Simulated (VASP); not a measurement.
# Y2PbF2 (P4/mmm) in VASP: single point with PBE

Aim: the single point of Y2PbF2 with PBE.

Program: VASP 6.6.1. These are calculated values, not measurements. Logs are shortened: lines on timing, memory, paths and dates and some standing lists are left out, and cuts for length are marked.

### 1 The cell of the first run

Symmetry: P4/mmm, No. 123, tetragonal system. Conventional cell: a = 4.684 Å, b = 4.684 Å, c = 4.614 Å, α = 90.00°, β = 90.00°, γ = 90.00°. Y (site symmetry mmm) is surrounded by 4 F at 2.58 Å. Pb (site symmetry 4/mmm) is surrounded by 8 Y at 3.29 Å and 8 F at 3.53 Å. F (site symmetry 4mm) is surrounded by 2 F at 2.17 to 2.44 Å.

The cell was built by a generator and needn't be a form met in nature.

### 2 Single point, PBE (species swapped into the BaP2Pd2 type (P4/mmm, No. 123))

INCAR

```
SYSTEM = Y2PbF2
  ALGO = Fast
  EDIFF = 1E-6
  ENCUT = 520
  GGA = PE
  ISIF = 2
  ISMEAR = 0
  LASPH = .TRUE.
  LCHARG = .TRUE.
  LELF = .TRUE.
  LREAL = .FALSE.
  LVHAR = .TRUE.
  LWAVE = .FALSE.
  NBANDS = 33
  NELM = 80
  PREC = Accurate
  SIGMA = 0.1
```

KPOINTS

```
k-points
0
G
  8 8 8
  0 0 0
```

POSCAR

```
Y2PbF2
1.0
    4.6841825666      0.0000000000      0.0000000000
    0.0000000000      4.6841825666      0.0000000000
    0.0000000000      0.0000000000      4.6136175909
Y Pb F
2 1 2
Direct
    0.5000000000      0.0000000000      0.5000000000
    0.0000000000      0.5000000000      0.5000000000
    0.0000000000      0.0000000000      0.0000000000
    0.5000000000      0.5000000000      0.7350896667
    0.5000000000      0.5000000000      0.2649103333
```

Potentials or basis: VASP PAW PBE potentials, release 64 (Y_sv, Pb_d, F).

On the command line:

```bash
$ cat potpaw_PBE.64/Y_sv/POTCAR potpaw_PBE.64/Pb_d/POTCAR potpaw_PBE.64/F/POTCAR > POTCAR
$ mpirun -np 1 vasp_std > vasp.out
```

OUTCAR:

```text
SYSTEM = Y2PbF2
   EDIFF = 1E-6
   ENCUT = 520
   GGA = PE
   ISIF = 2
   ISMEAR = 0
   LASPH = .TRUE.
   LREAL = .FALSE.
   NELM = 80
   PREC = Accurate

 ion  position               nearest neighbor table
   1  0.500  0.000  0.500-   4 2.58   5 2.58   4 2.58   5 2.58   3 3.29   3 3.29   3 3.29   3 3.29
                             2 3.31   2 3.31   2 3.31   2 3.31
   2  0.000  0.500  0.500-   4 2.58   5 2.58   4 2.58   5 2.58   3 3.29   3 3.29   3 3.29   3 3.29
                             1 3.31   1 3.31   1 3.31   1 3.31
   3  0.000  0.000  0.000-   1 3.29   2 3.29   1 3.29   2 3.29   2 3.29   2 3.29   1 3.29   1 3.29

   4  0.500  0.500  0.735-   1 2.58   2 2.58   1 2.58   2 2.58
   5  0.500  0.500  0.265-   1 2.58   2 2.58   1 2.58   2 2.58

  LATTYP: Found a simple tetragonal cell.
 ALAT       =     4.6841825666
 C/A-ratio  =     0.9849354771

  Lattice vectors:

 A1 = (   4.6841825666,   0.0000000000,   0.0000000000)
 A2 = (   0.0000000000,   4.6841825666,   0.0000000000)
 A3 = (   0.0000000000,   0.0000000000,   4.6136175909)

Analysis of symmetry for initial positions (statically):
=====================================================================
 Subroutine PRICEL returns:
 Original cell was already a primitive cell.

 Routine SETGRP: Setting up the symmetry group for a
 simple tetragonal supercell.

 Subroutine GETGRP returns: Found 16 space group operations
 (whereof 16 operations were pure point group operations)
 out of a pool of 16 trial point group operations.

The static configuration has the point symmetry D_4h.

Analysis of symmetry for dynamics (positions and initial velocities):
=====================================================================
 Subroutine PRICEL returns:
 Original cell was already a primitive cell.

 Routine SETGRP: Setting up the symmetry group for a
 simple tetragonal supercell.

 Subroutine GETGRP returns: Found 16 space group operations
 (whereof 16 operations were pure point group operations)
 out of a pool of 16 trial point group operations.

The dynamic configuration has the point symmetry D_4h.

 Subroutine INISYM returns: Found 16 space group operations
 (whereof 16 operations are pure point group operations),
 and found     1 'primitive' translations

----------------------------------------------------------------------------------------

                                     Primitive cell

  volume of cell :     101.2300

  direct lattice vectors                    reciprocal lattice vectors
     4.684182567  0.000000000  0.000000000     0.213484420  0.000000000  0.000000000
     0.000000000  4.684182567  0.000000000     0.000000000  0.213484420  0.000000000
     0.000000000  0.000000000  4.613617591     0.000000000  0.000000000  0.216749650

  length of vectors
     4.684182567  4.684182567  4.613617591     0.213484420  0.213484420  0.216749650

  position of ions in fractional coordinates (direct lattice)
     0.500000000  0.000000000  0.500000000
     0.000000000  0.500000000  0.500000000
     0.000000000  0.000000000  0.000000000
     0.500000000  0.500000000  0.735089667
     0.500000000  0.500000000  0.264910333

  ion indices of the primitive-cell ions
   primitive index   ion index
                 1           1
                 2           2
                 3           3
                 4           4
                 5           5

----------------------------------------------------------------------------------------

 KPOINTS: k-points

Automatic generation of k-mesh.
 Grid dimensions read from file:
 generate k-points for:    8    8    8

 Generating k-lattice:

  Cartesian coordinates                     Fractional coordinates (reciprocal lattice)
     0.026685553  0.000000000  0.000000000     0.125000000  0.000000000  0.000000000
     0.000000000  0.026685553  0.000000000     0.000000000  0.125000000  0.000000000
     0.000000000  0.000000000  0.027093706     0.000000000  0.000000000  0.125000000

  Length of vectors
     0.026685553  0.026685553  0.027093706

  Shift w.r.t. Gamma in fractional coordinates (k-lattice)
     0.000000000  0.000000000  0.000000000

 Subroutine IBZKPT returns following result:
 ===========================================

 Found     75 irreducible k-points:

 Following reciprocal coordinates:
            Coordinates               Weight
  0.000000  0.000000  0.000000      1.000000
  0.125000  0.000000  0.000000      4.000000
  0.250000  0.000000  0.000000      4.000000
  0.375000  0.000000  0.000000      4.000000
  0.500000  0.000000  0.000000      2.000000
  0.125000  0.125000  0.000000      4.000000
[... 16 lines left out ...]
  0.375000  0.125000  0.125000     16.000000
  0.500000  0.125000  0.125000      8.000000
 [... further k-points ...]
   k-points           NKPTS =     75   k-points in BZ     NKDIM =     75   number of bands    NBANDS=     33
   number of dos      NEDOS =    301   number of ions     NIONS =      5
   total plane-waves  NPLWV =  46656
   dimension x,y,z NGX =    36 NGY =   36 NGZ =   36
   dimension x,y,z NGXF=    72 NGYF=   72 NGZF=   72
   ions per type =               2   1   2
   NGX,Y,Z   is equivalent  to a cutoff of  12.78, 12.78, 12.97 a.u.
   NGXF,Y,Z  is equivalent  to a cutoff of  25.55, 25.55, 25.94 a.u.
 SYSTEM =  Y2PbF2
   PREC   = accura    normal or accurate (medium, high low for compatibility)
   ISTART =      0    job   : 0-new  1-cont  2-samecut
   ICHARG =      2    charge: 1-file 2-atom 10-const
   ISPIN  =      1    spin polarized calculation?
   LNONCOLLINEAR =      F non collinear calculations
   LSORBIT =      F    spin-orbit coupling
   LASPH  =      T    aspherical Exc in radial PAW
   ENCUT  =  520.0 eV  38.22 Ry    6.18 a.u.   8.71  8.71  8.58*2*pi/ulx,y,z
   NELM   =     80;   NELMIN=  2; NELMDL= -5     # of ELM steps
   EDIFF  = 0.1E-05   stopping-criterion for ELM
   LREAL  =      F    real-space projection
   EDIFFG = 0.1E-04   stopping-criterion for IOM
   NSW    =      0    number of steps for IOM
   IBRION =     -1    ionic relax: 0-MD 1-quasi-New 2-CG
   NFREE  =      0    steps in history (QN), initial steepest desc. (CG)
   ISIF   =      2    stress and relaxation
   ISYM   =      2    0-nonsym 1-usesym 2-fastsym
   POTIM  = 0.5000    time-step for ionic-motion
   TEBEG  =    0.0;   TEEND  =   0.0 temperature during run
   PSTRESS=    0.0 pullay stress
   NELECT =      50.0000    total number of electrons
   NUPDOWN=      -1.0000    fix difference up-down
   EMIN   =  10.00;   EMAX   =-10.00  energy-range for DOS
   EFERMI =   0.00;   METHOD = LEGACY
   ISMEAR =     0;   SIGMA  =   0.10  broadening in eV -4-tet -1-fermi 0-gaus
   EFERMI_NEDOS =   21; number of points for ismear=-14 and -15
   IALGO  =     68    algorithm
   IMIX   =      4    mixing-type and parameters
     AMIX     =   0.40;   BMIX     =  1.00
     AMIX_MAG =   1.60;   BMIX_MAG =  1.00
  volume/ion in A,a.u.               =      20.25       136.63
  Fermi-wavevector in a.u.,A,eV,Ry     =   1.294082  2.445460 22.784968  1.674648
  Thomas-Fermi vector in A             =   2.425687
   LORBIT       =      0    0 simple, 1 ext, 2 COOP (PROOUT), +10 PAW based schemes
   GGA     = PE    functional components
   LHFCALC =     F    Hartree Fock is set to
   AEXX    =    0.0000 exact exchange contribution
   IVDW    =     0    specifies the selected vdW correction
   LEPSILON=     F    determine dielectric tensor
   LRPA    =     F    only Hartree local field effects (RPA)
 non-spin polarized calculation
 RMM-DIIS sequential band-by-band and
 Gauss-broadening in eV      SIGMA  =   0.10
  energy-cutoff  :      520.00
  volume of cell :      101.23
 maximum number of plane-waves:      2748
 NGX is ok and might be reduce to    36
   NGX = 17   NGY = 17   NGZ = 17

 number of electron      50.0000001 magnetization

 Free energy of the ion-electron system (eV)
  ---------------------------------------------------
  ext. energy  EPLUGINS =         0.00000000
  ---------------------------------------------------
  free energy    TOTEN  =       -29.00815998 eV

  energy without entropy =      -28.99981431  energy(sigma->0) =      -29.00398714

 E-fermi :   4.6300     XC(G=0): -10.1829

 val. band max:        4.6276536594   @ k =   0.1250   0.1250   0.2500
 cond. band min:       4.6428260453   @ k =   0.5000   0.0000   0.0000
 fundamental gap:      0.0151723859
 Fermi energy:         4.6300449427

 k-point     1 :       0.0000    0.0000    0.0000
  band No.  band energies     occupation
      1     -38.6510      2.00000
      2     -38.5370      2.00000
      3     -19.5299      2.00000
      4     -19.0743      2.00000
      5     -18.8779      2.00000
      6     -18.8779      2.00000
[... 25 lines left out ...]
     32       8.3540      0.00000
     33       9.2191      0.00000

 k-point     2 :       0.1250    0.0000    0.0000
  band No.  band energies     occupation
      1     -38.6465      2.00000
      2     -38.5412      2.00000
      3     -19.6375      2.00000
      4     -19.0530      2.00000
      5     -18.8589      2.00000
      6     -18.7855      2.00000
[... 25 lines left out ...]
     32       8.6820      0.00000
     33       9.2073      0.00000

 k-point     3 :       0.2500    0.0000    0.0000
  band No.  band energies     occupation
      1     -38.6339      2.00000
      2     -38.5533      2.00000
      3     -19.8221      2.00000
      4     -18.9960      2.00000
      5     -18.8045      2.00000
      6     -18.6646      2.00000
[... 25 lines left out ...]
     32       8.4973      0.00000
     33       9.1837      0.00000

 k-point     4 :       0.3750    0.0000    0.0000
  band No.  band energies     occupation
      1     -38.6151      2.00000
      2     -38.5715      2.00000
      3     -19.9604      2.00000
      4     -18.9266      2.00000
      5     -18.7240      2.00000
      6     -18.6152      2.00000
[... 25 lines left out ...]
     32       8.2007      0.00000
     33       8.5567      0.00000

 k-point     5 :       0.5000    0.0000    0.0000
  band No.  band energies     occupation
      1     -38.5937      2.00000
      2     -38.5927      2.00000
      3     -20.0098      2.00000
      4     -18.8915      2.00000
      5     -18.6555      2.00000
      6     -18.6050      2.00000
[... 604 lines left out ...]
 k-point    22 :       0.2500    0.1250    0.1250
  band No.  band energies     occupation
      1     -38.6306      2.00000
      2     -38.5561      2.00000
      3     -19.8813      2.00000
      4     -18.9936      2.00000
      5     -18.7518      2.00000
      6     -18.6788      2.00000
[... 25 lines left out ...]
     32       8.6837      0.00000
     33       9.0057      0.00000

 k-point    23 :       0.3750    0.1250    0.1250
  band No.  band energies     occupation
      1     -38.6132      2.00000
      2     -38.5729      2.00000
      3     -20.0138      2.00000
      4     -18.9215      2.00000
      5     -18.7286      2.00000
      6     -18.6142      2.00000
[... 25 lines left out ...]
     32       8.3200      0.00000
     33       8.7531      0.00000

 k-point    24 :       0.5000    0.1250    0.1250
  band No.  band energies     occupation
      1     -38.5933      2.00000
      2     -38.5925      2.00000
      3     -20.0619      2.00000
      4     -18.8844      2.00000
      5     -18.7216      2.00000
      6     -18.5789      2.00000
[... 25 lines left out ...]
     32       8.4412      0.00000
     33       8.6892      0.00000

 [... further k-points ...]
[... 5 lines left out ...]
  --------------------------------------------------------------------------------------
  -------------------------------------------------------------------------------------
  Total       -0.0511520     -0.0511520     -0.1150168      0.0000000     -0.0000000      0.0000000
  in kB       -0.8095871     -0.8095871     -1.8203831      0.0000000     -0.0000000      0.0000000
  external PRESSURE =      -1.1465191 kB  Pullay stress =       0.0000000 kB

 VOLUME and BASIS-vectors are now :
 -----------------------------------------------------------------------------
  energy-cutoff  :      520.00
  volume of cell :      101.23
      direct lattice vectors                 reciprocal lattice vectors
     4.684182567  0.000000000  0.000000000     0.213484420  0.000000000  0.000000000
     0.000000000  4.684182567  0.000000000     0.000000000  0.213484420  0.000000000
     0.000000000  0.000000000  4.613617591     0.000000000  0.000000000  0.216749650

 POSITION                                       TOTAL-FORCE (eV/Angst)
 -----------------------------------------------------------------------------------
      2.34209      0.00000      2.30681        -0.000000     -0.000000      0.000000
      0.00000      2.34209      2.30681        -0.000000     -0.000000      0.000000
      0.00000      0.00000      0.00000        -0.000000     -0.000000      0.000000
      2.34209      2.34209      3.39142        -0.000000      0.000000     -0.000201
      2.34209      2.34209      1.22219         0.000000      0.000000      0.000201
 -----------------------------------------------------------------------------------
    total drift:                                0.000000      0.000000      0.000000

  FREE ENERGIE OF THE ION-ELECTRON SYSTEM (eV)
  ---------------------------------------------------
  free  energy   TOTEN  =       -29.0081599772 eV

  energy  without entropy=      -28.9998143071  energy(sigma->0) =      -29.00398714
```

It took 7 min on 1 thread of Intel Xeon 6975P-C (Granite Rapids), shared host; peak memory 0.4 GiB.

What came out:

```yaml
Free_energy: -29.0082 eV
Pressure: -0.1 GPa
Band_gap_on_the_k_mesh: none (metal or under the smearing width)
```

Stress tensor (GPa, compression positive):
```
-0.08  0.00  0.00
 0.00 -0.08  0.00
 0.00  0.00 -0.18
```

The run has no spin-orbit coupling, so splittings on Pb are missing.
